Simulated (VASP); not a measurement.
A convergence study with VASP on CoH (space group Fm-3m): one setting is varied, all else stays as given below, so the limit is that of these other settings.

```
CoH
1.0
    0.00000     1.84296     1.84296
    1.84296     0.00000     1.84296
    1.84296     1.84296     0.00000
Co H
1 1
Direct
  0.00000   0.00000   0.00000
  0.50000   0.50000   0.50000
```

All values below come from PBEsol GGA, VASP's PBE PAW potentials (set 64) (plane waves; VASP 6.6.1). The tightest run used: 550 eV cut-off, 27×27×27 Γ-centred mesh, tetrahedra with Blöchl corrections, potentials Co H.

Task: The settings run are 3×3×3 mesh; 4×4×4 mesh; 5×5×5 mesh; 6×6×6 mesh; 7×7×7 mesh; 8×8×8 mesh; 9×9×9 mesh; 10×10×10 mesh; 11×11×11 mesh; 12×12×12 mesh; 13×13×13 mesh; 14×14×14 mesh; 16×16×16 mesh; 17×17×17 mesh; 18×18×18 mesh; 19×19×19 mesh; 20×20×20 mesh; 21×21×21 mesh; 22×22×22 mesh; 23×23×23 mesh; 24×24×24 mesh; 25×25×25 mesh; 26×26×26 mesh; 27×27×27 mesh. From which on does the energy per atom stay within 0.01 eV/atom of the tightest run?

Result: From 5×5×5 mesh on: it is off by 0.0090 there and by no more than 0.01 in any finer run, while 4×4×4 mesh is off by 0.0191.
```
setting        E (eV/atom)  pressure (GPa)  moment (μB)  irreducible k-points  difference judged (eV/atom)
-------------  -----------  --------------  -----------  --------------------  ---------------------------
3×3×3 mesh         -5.5594           -8.67        0.895                     4                       0.0163
4×4×4 mesh         -5.5566           -6.38        1.133                     8                       0.0191
5×5×5 mesh         -5.5847           -7.03        1.140                    10                       0.0090
6×6×6 mesh         -5.5691           -7.10        1.092                    16                       0.0066
7×7×7 mesh         -5.5792           -7.29        1.123                    20                       0.0035
8×8×8 mesh         -5.5748           -7.01        1.126                    29                       0.0009
9×9×9 mesh         -5.5746           -7.03        1.136                    35                       0.0011
10×10×10 mesh      -5.5764           -7.02        1.140                    47                       0.0008
11×11×11 mesh      -5.5759           -6.97        1.145                    56                       0.0002
12×12×12 mesh      -5.5757           -6.98        1.146                    72                       0.0000
13×13×13 mesh      -5.5755           -6.95        1.148                    84                       0.0002
14×14×14 mesh      -5.5758           -6.92        1.152                   104                       0.0001
16×16×16 mesh      -5.5756           -6.92        1.153                   145                       0.0001
17×17×17 mesh      -5.5757           -6.90        1.155                   165                       0.0000
18×18×18 mesh      -5.5757           -6.90        1.155                   195                       0.0001
19×19×19 mesh      -5.5756           -6.88        1.157                   220                       0.0001
20×20×20 mesh      -5.5757           -6.90        1.157                   256                       0.0000
21×21×21 mesh      -5.5758           -6.89        1.157                   286                       0.0001
22×22×22 mesh      -5.5756           -6.88        1.158                   328                       0.0000
23×23×23 mesh      -5.5757           -6.86        1.158                   364                       0.0000
24×24×24 mesh      -5.5757           -6.88        1.159                   413                       0.0000
25×25×25 mesh      -5.5757           -6.87        1.159                   455                       0.0000
26×26×26 mesh      -5.5757           -6.87        1.159                   511                       0.0000
27×27×27 mesh      -5.5757           -6.86        1.159                   560                       0.0000
```

The structure comes from a computed database's CoH entry (Fm-3m); how it stands against other phases isn't given here. The cell was not relaxed at this level.
